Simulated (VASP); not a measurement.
A 71-atom supercell of GaN (wurtzite) holds O on the N site with a neighbouring Ga vacancy in charge state -1. It is relaxed twice, with the total moment held at 1 and at 3 μB. Method: PBE GGA, VASP's PBE PAW potentials (set 64) (plane waves; VASP). Settings: PREC = Normal, LREAL = Auto, ISYM = 0, NELECT = 287.0, EDIFF = 1E-5, 400 eV cut-off, 1×1×1 Γ-centred mesh, Gaussian smearing of 0.050 eV, potentials Ga N O.

The cell is charged, with a uniform compensating background. The supercell is sampled at Γ alone, which is coarse: total energies, pressure and levels can be off, energies of defects by several tenths of an eV.

Q: Which spin state lies lower, and by how much?

A: The state with 1 μB lies lower, by 1.00 eV.

The cell is a supercell with a defect, built from GaN (wurtzite).
